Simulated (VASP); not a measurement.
Method: PBEsol GGA, VASP's PBE PAW potentials (set 64) (plane waves; VASP). For the first row: Settings: 400 eV cut-off, 11×11×11 Γ-centred mesh, tetrahedra with Blöchl corrections, potentials Sb In_d.

```json
[
 {"system": "InSb (space group F-43m)", "energy (eV/atom)": "-3.8500"},
 {"system": "Sb (a7)", "energy (eV/atom)": "-4.5604"},
 {"system": "In (bct)", "energy (eV/atom)": "-2.9843"}
]
```

The references are the elements' solids at the same level; no temperature or zero-point terms are added.    Spin-orbit coupling is left out.

**Question.** What is the formation energy per atom of InSb?

**Answer.** The references average (1×(-4.5604) + 1×(-2.9843))/2 = -3.7723 eV, so the formation energy is -3.8500 − (-3.7723) = -0.078 eV/atom.
